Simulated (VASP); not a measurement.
# Al in VASP: relaxation of the atoms with PBEsol

Aim: the relaxation of the atoms of Al with PBEsol.

Program: VASP 6.6.1. These are calculated values, not measurements. Logs are shortened: lines on timing, memory, paths and dates and some standing lists are left out, and cuts for length are marked.

## (1) The cell of the first run

The cell holds a slab with vacuum, 13 atoms: a = 5.728 Å, b = 5.728 Å, c = 17.677 Å, α = 90.00°, β = 90.00°, γ = 60.00°.

## (2) Relaxation of the atoms, PBEsol

File INCAR:

```
SYSTEM = Al
  ALGO = Normal
  EDIFF = 1E-6
  EDIFFG = -0.03
  ENCUT = 520
  GGA = PS
  IBRION = 2
  ISIF = 2
  ISMEAR = 0
  LASPH = .TRUE.
  LCHARG = .FALSE.
  LREAL = .FALSE.
  LWAVE = .FALSE.
  NELM = 80
  NSW = 80
  PREC = Accurate
  SIGMA = 0.15
```

File KPOINTS:

```
k-points
0
G
  3 3 1
  0 0 0
```

File POSCAR:

```
Al
1.0
    5.7275650000      0.0000000000      0.0000000000
    2.8637820000      4.9602170000      0.0000000000
    0.0000000000      0.0000000000     17.6765370000
Al
13
Selective dynamics
Direct
    0.1666667000      0.1666667000      0.0565722000  F F F
    0.6666667000      0.1666667000      0.0565722000  F F F
    0.1666667000      0.6666667000      0.0565722000  F F F
    0.6666667000      0.6666667000      0.0565722000  F F F
   -0.1666667000      0.3333333000      0.1888531000  T T T
    0.3333333000      0.3333333000      0.1888531000  T T T
   -0.1666667000      0.8333333000      0.1888531000  T T T
    0.3333333000      0.8333333000      0.1888531000  T T T
    0.0000000000      0.0000000000      0.3211340000  T T T
    0.5000000000      0.0000000000      0.3211340000  T T T
    0.0000000000      0.5000000000      0.3211340000  T T T
    0.5000000000      0.5000000000      0.3211340000  T T T
    0.3222872000      0.3150681000      0.4291868000  T T T
```

Potentials or basis: VASP PAW PBE potentials, release 64 (Al).

Started as:

```console
> cat potpaw_PBE.64/Al/POTCAR > POTCAR
> mpirun -np 1 vasp_std > vasp.out
```

OUTCAR:

```text
SYSTEM = Al
   EDIFF = 1E-6
   EDIFFG = -0.03
   ENCUT = 520
   GGA = PS
   IBRION = 2
   ISIF = 2
   ISMEAR = 0
   LASPH = .TRUE.
   LREAL = .FALSE.
   NELM = 80
   NSW = 80
   PREC = Accurate

 ion  position               nearest neighbor table
   1  0.167  0.167  0.057-   6 2.86   8 2.86   5 2.86   3 2.86   3 2.86   2 2.86   2 2.86   4 2.86
                             4 2.86
   2  0.667  0.167  0.057-   5 2.86   7 2.86   6 2.86   4 2.86   4 2.86   1 2.86   1 2.86   3 2.86
                             3 2.86
   3  0.167  0.667  0.057-   8 2.86   6 2.86   7 2.86   1 2.86   1 2.86   4 2.86   4 2.86   2 2.86
                             2 2.86
   4  0.667  0.667  0.057-   7 2.86   5 2.86   8 2.86   2 2.86   2 2.86   3 2.86   3 2.86   1 2.86
                             1 2.86
   5  0.833  0.333  0.189-   2 2.86   9 2.86  12 2.86  11 2.86   4 2.86   1 2.86   7 2.86   7 2.86
                             6 2.86   6 2.86   8 2.86   8 2.86
   6  0.333  0.333  0.189-   1 2.86  10 2.86  11 2.86  12 2.86   3 2.86   2 2.86   8 2.86   8 2.86
                             5 2.86   5 2.86   7 2.86   7 2.86
   7  0.833  0.833  0.189-   4 2.86  11 2.86  10 2.86   9 2.86   2 2.86   3 2.86   5 2.86   5 2.86
                             8 2.86   8 2.86   6 2.86   6 2.86
   8  0.333  0.833  0.189-   3 2.86  12 2.86   9 2.86  10 2.86   1 2.86   4 2.86   6 2.86   6 2.86
                             7 2.86   7 2.86   5 2.86   5 2.86
   9  0.000  0.000  0.321-   5 2.86   8 2.86   7 2.86  11 2.86  11 2.86  10 2.86  10 2.86  12 2.86
                            12 2.86
  10  0.500  0.000  0.321-  13 2.47   6 2.86   7 2.86   8 2.86  12 2.86  12 2.86   9 2.86   9 2.86
                            11 2.86  11 2.86
  11  0.000  0.500  0.321-  13 2.49   7 2.86   6 2.86   5 2.86   9 2.86   9 2.86  12 2.86  12 2.86
                            10 2.86  10 2.86
  12  0.500  0.500  0.321-  13 2.62   8 2.86   5 2.86   6 2.86  10 2.86  10 2.86  11 2.86  11 2.86
                             9 2.86   9 2.86
  13  0.322  0.315  0.429-  10 2.47  11 2.49  12 2.62

  LATTYP: Found a hexagonal cell.
 ALAT       =     5.7275649303
 C/A-ratio  =     3.0862220185

  Lattice vectors:

 A1 = (  -2.8637820000,  -4.9602170000,   0.0000000000)
 A2 = (   5.7275650000,   0.0000000000,   0.0000000000)
 A3 = (   0.0000000000,   0.0000000000,  17.6765370000)

Analysis of symmetry for initial positions (statically):
=====================================================================
 Subroutine PRICEL returns:
 Original cell was already a primitive cell.

 Routine SETGRP: Setting up the symmetry group for a
 hexagonal supercell.

 Subroutine GETGRP returns: Found  1 space group operations
 (whereof  1 operations were pure point group operations)
 out of a pool of 24 trial point group operations.

The static configuration has the point symmetry C_1 .

Analysis of symmetry for dynamics (positions and initial velocities):
=====================================================================
 Subroutine PRICEL returns:
 Original cell was already a primitive cell.

 Routine SETGRP: Setting up the symmetry group for a
 hexagonal supercell.

 Subroutine GETGRP returns: Found  1 space group operations
 (whereof  1 operations were pure point group operations)
 out of a pool of 24 trial point group operations.

The dynamic configuration has the point symmetry C_1 .

Analysis of constrained symmetry for selective dynamics:
=====================================================================
 Subroutine PRICEL returns:
 Original cell was already a primitive cell.

 Routine SETGRP: Setting up the symmetry group for a
 hexagonal supercell.

 Subroutine GETGRP returns: Found  1 space group operations
 (whereof  1 operations were pure point group operations)
 out of a pool of 24 trial point group operations.

The constrained configuration has the point symmetry C_1 .

 Subroutine INISYM returns: Found  1 space group operations
 (whereof  1 operations are pure point group operations),
 and found     1 'primitive' translations

----------------------------------------------------------------------------------------

                                     Primitive cell

  volume of cell :     502.1898

  direct lattice vectors                    reciprocal lattice vectors
     5.727565000  0.000000000  0.000000000     0.174594265 -0.100802024  0.000000000
     2.863782000  4.960217000  0.000000000     0.000000000  0.201604083  0.000000000
     0.000000000  0.000000000 17.676537000     0.000000000  0.000000000  0.056572167

[... 33 lines left out ...]

----------------------------------------------------------------------------------------

 KPOINTS: k-points

Automatic generation of k-mesh.
 Grid dimensions read from file:
 generate k-points for:    3    3    1

 Generating k-lattice:

  Cartesian coordinates                     Fractional coordinates (reciprocal lattice)
     0.058198088 -0.033600675  0.000000000     0.333333333  0.000000000  0.000000000
     0.000000000  0.067201361  0.000000000     0.000000000  0.333333333  0.000000000
     0.000000000  0.000000000  0.056572167     0.000000000  0.000000000  1.000000000

  Length of vectors
     0.067201360  0.067201361  0.056572167

  Shift w.r.t. Gamma in fractional coordinates (k-lattice)
     0.000000000  0.000000000  0.000000000

 Subroutine IBZKPT returns following result:
 ===========================================

 Found      5 irreducible k-points:

 Following reciprocal coordinates:
            Coordinates               Weight
  0.000000  0.000000  0.000000      1.000000
  0.333333  0.000000  0.000000      2.000000
  0.333333  0.333333  0.000000      2.000000
  0.000000  0.333333  0.000000      2.000000
 -0.333333  0.333333  0.000000      2.000000
   k-points           NKPTS =      5   k-points in BZ     NKDIM =      5   number of bands    NBANDS=     26
   number of dos      NEDOS =    301   number of ions     NIONS =     13
   total plane-waves  NPLWV = 322560
   dimension x,y,z NGX =    48 NGY =   48 NGZ =  140
   dimension x,y,z NGXF=    96 NGYF=   96 NGZF=  280
   ions per type =              13
   NGX,Y,Z   is equivalent  to a cutoff of  13.93, 13.93, 13.17 a.u.
   NGXF,Y,Z  is equivalent  to a cutoff of  27.86, 27.86, 26.33 a.u.
 SYSTEM =  Al
   PREC   = accura    normal or accurate (medium, high low for compatibility)
   ISTART =      0    job   : 0-new  1-cont  2-samecut
   ICHARG =      2    charge: 1-file 2-atom 10-const
   ISPIN  =      1    spin polarized calculation?
   LNONCOLLINEAR =      F non collinear calculations
   LSORBIT =      F    spin-orbit coupling
   LASPH  =      T    aspherical Exc in radial PAW
   ENCUT  =  520.0 eV  38.22 Ry    6.18 a.u.  10.65 10.65 32.87*2*pi/ulx,y,z
   NELM   =     80;   NELMIN=  2; NELMDL= -5     # of ELM steps
   EDIFF  = 0.1E-05   stopping-criterion for ELM
   LREAL  =      F    real-space projection
   EDIFFG = -.3E-01   stopping-criterion for IOM
   NSW    =     80    number of steps for IOM
   IBRION =      2    ionic relax: 0-MD 1-quasi-New 2-CG
   NFREE  =      1    steps in history (QN), initial steepest desc. (CG)
   ISIF   =      2    stress and relaxation
   ISYM   =      2    0-nonsym 1-usesym 2-fastsym
   POTIM  = 0.5000    time-step for ionic-motion
   TEBEG  =    0.0;   TEEND  =   0.0 temperature during run
   PSTRESS=    0.0 pullay stress
   NELECT =      39.0000    total number of electrons
   NUPDOWN=      -1.0000    fix difference up-down
   EMIN   =  10.00;   EMAX   =-10.00  energy-range for DOS
   EFERMI =   0.00;   METHOD = LEGACY
   ISMEAR =     0;   SIGMA  =   0.15  broadening in eV -4-tet -1-fermi 0-gaus
   EFERMI_NEDOS =   21; number of points for ismear=-14 and -15
   IALGO  =     38    algorithm
   IMIX   =      4    mixing-type and parameters
     AMIX     =   0.40;   BMIX     =  1.00
     AMIX_MAG =   1.60;   BMIX_MAG =  1.00
  volume/ion in A,a.u.               =      38.63       260.69
  Fermi-wavevector in a.u.,A,eV,Ry     =   0.698458  1.319895  6.637518  0.487844
  Thomas-Fermi vector in A             =   1.782067
   LORBIT       =      0    0 simple, 1 ext, 2 COOP (PROOUT), +10 PAW based schemes
   GGA     = PS    functional components
   LHFCALC =     F    Hartree Fock is set to
   AEXX    =    0.0000 exact exchange contribution
   IVDW    =     0    specifies the selected vdW correction
   LEPSILON=     F    determine dielectric tensor
   LRPA    =     F    only Hartree local field effects (RPA)
 conjugate gradient relaxation of ions
 non-spin polarized calculation
 Gauss-broadening in eV      SIGMA  =   0.15
  energy-cutoff  :      520.00
  volume of cell :      502.19
 maximum number of plane-waves:     13577
 NGX is ok and might be reduce to    42
   NGX = 21   NGY = 21   NGZ = 65

--------------------------------------- Ionic step        1  -------------------------------------------

 number of electron      39.0000000 magnetization

 Free energy of the ion-electron system (eV)
  ---------------------------------------------------
  ext. energy  EPLUGINS =         0.00000000
  ---------------------------------------------------
  free energy    TOTEN  =       -49.18302607 eV

  energy without entropy =      -49.09335097  energy(sigma->0) =      -49.13818852

------------------------ aborting loop because EDIFF is reached ----------------------------------------

  FORCE on cell =-STRESS in cart. coord.  units (eV):
  Direction    XX          YY          ZZ          XY          YZ          ZX
  --------------------------------------------------------------------------------------
  -------------------------------------------------------------------------------------
  Total       -5.0522550     -4.3804170      2.3287929     -0.4395062      0.4129635      0.4420173
  in kB      -16.1186236    -13.9752038      7.4297391     -1.4021926      1.3175115      1.4102041
  external PRESSURE =      -7.5546961 kB  Pullay stress =       0.0000000 kB
[... 122 lines left out ...]
  FREE ENERGIE OF THE ION-ELECTRON SYSTEM (eV)
  ---------------------------------------------------
  free  energy   TOTEN  =       -49.3693783210 eV

  energy  without entropy=      -49.2818336307  energy(sigma->0) =      -49.32560598

[... ionic steps 4 to 7 ...]

--------------------------------------- Ionic step        8  -------------------------------------------

 number of electron      39.0000000 magnetization

------------------------ aborting loop because EDIFF is reached ----------------------------------------
[... 89 lines left out ...]
--------------------------------------- Ionic step       10  -------------------------------------------

 number of electron      39.0000000 magnetization

 Free energy of the ion-electron system (eV)
  ---------------------------------------------------
  ext. energy  EPLUGINS =         0.00000000
  ---------------------------------------------------
  free energy    TOTEN  =       -49.38314804 eV

  energy without entropy =      -49.30392866  energy(sigma->0) =      -49.34353835

 E-fermi :   0.8033     XC(G=0):  -5.5553

 val. band max:        0.7576422671   @ k =   0.0000   0.0000   0.0000
 cond. band min:       0.8747575437   @ k =   0.0000   0.3333   0.0000
 fundamental gap:      0.1171152766
 Fermi energy:         0.8032785986

 k-point     1 :       0.0000    0.0000    0.0000
  band No.  band energies     occupation
      1      -9.4951      2.00000
      2      -7.8550      2.00000
      3      -5.5758      2.00000
      4      -3.7849      2.00000
      5      -3.6671      2.00000
      6      -3.6525      2.00000
[... 174 lines left out ...]
  FREE ENERGIE OF THE ION-ELECTRON SYSTEM (eV)
  ---------------------------------------------------
  free  energy   TOTEN  =       -49.3831480419 eV

  energy  without entropy=      -49.3039286556  energy(sigma->0) =      -49.34353835

 reached required accuracy - stopping structural energy minimisation
```

Run time: 8.8 min. Hardware: 1 thread of AMD EPYC 7R43 (Zen 3), shared host; peak memory 0.65 GiB.

Results:

```
Free energy               : -49.3831 eV
Energy gained by relaxing : 15.4 meV/atom
Ionic steps               : 10
```

The path:
```
step  energy change (eV)  largest force on free atoms (eV/Å)  pressure (GPa)
   1              0.0000                              1.3576           -0.76
   2             -0.1532                              0.5122           -0.96
   3             -0.1864                              0.1980           -1.06
   4             -0.1865                              0.2013           -1.06
   5             -0.1922                              0.1605           -1.07
   6             -0.1953                              0.1019           -1.10
   7             -0.1969                              0.0832           -1.11
   8             -0.1993                              0.0361           -1.13
   9             -0.1994                              0.0428           -1.13
  10             -0.2001                              0.0299           -1.14
```

Final structure:
```xyz
13
Lattice="5.7276 0.0000 0.0000 2.8638 4.9602 0.0000 0.0000 0.0000 17.6765" Properties=species:S:1:pos:R:3 pbc="T T T"
Al    1.4319    0.8267    1.0000
Al    4.2957    0.8267    1.0000
Al    2.8638    3.3068    1.0000
Al    5.7276    3.3068    1.0000
Al    5.7200    1.6425    3.3241
Al    2.8583    1.6488    3.3269
Al    7.1657    4.1356    3.3137
Al    4.2825    4.1309    3.3224
Al    0.0109    0.0071    5.7859
Al    5.7254    4.8874    5.6140
Al    7.1000    2.5112    5.6190
Al    4.3227    2.4948    5.6535
Al    2.7914    1.5990    7.7071
```

Caveat: the k points lie up to 0.42 Å⁻¹ apart; the PAW data sets were made with another functional, which shifts forces and pressure a little.
